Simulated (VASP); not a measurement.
Here is the system:

```
Al
1.0
    5.70744     0.00000     0.00000
    2.85372     4.94278     0.00000
    0.00000     0.00000    20.94095
Al
16
Direct
  0.00000   0.00000   0.33310
  0.50000   0.00000   0.33310
  0.00000   0.50000   0.33310
  0.50000   0.50000   0.33310
  0.16667   0.16667   0.44437
  0.66667   0.16667   0.44437
  0.16667   0.66667   0.44437
  0.66667   0.66667   0.44437
  0.83333   0.33333   0.55563
  0.33333   0.33333   0.55563
  0.83333   0.83333   0.55563
  0.33333   0.83333   0.55563
  0.00000   0.00000   0.66690
  0.50000   0.00000   0.66690
  0.00000   0.50000   0.66690
  0.50000   0.50000   0.66690
```

Computed with PBE GGA, VASP's PBE PAW potentials (set 64) (plane waves; VASP). Numerical set-up: PREC = Normal, EDIFF = 1E-5, 400 eV cut-off, 5×5×1 Γ-centred mesh, first-order Methfessel-Paxton smearing of 0.10 eV, potentials Al.

Question: The ions are relaxed. Predict the relaxed structure.

Answer: 
```
Al
1.0
    5.70744     0.00000     0.00000
    2.85372     4.94278     0.00000
    0.00000     0.00000    20.94095
Al
16
Direct
  0.00000   0.00000   0.32856
  0.50000   0.00000   0.32856
  0.00000   0.50000   0.32856
  0.50000   0.50000   0.32856
  0.16667   0.16667   0.44316
  0.66667   0.16667   0.44316
  0.16667   0.66667   0.44316
  0.66667   0.66667   0.44316
  0.83333   0.33333   0.55684
  0.33333   0.33333   0.55684
  0.83333   0.83333   0.55684
  0.33333   0.83333   0.55684
  0.00000   0.00000   0.67144
  0.50000   0.00000   0.67144
  0.00000   0.50000   0.67144
  0.50000   0.50000   0.67144
```

Question: How much energy does the relaxation gain?

Answer: The energy (σ→0) changes by -3.9 meV/atom, in 8 ionic steps.

The cell is a thin slab with vacuum, built from Al (fcc): (111) face.
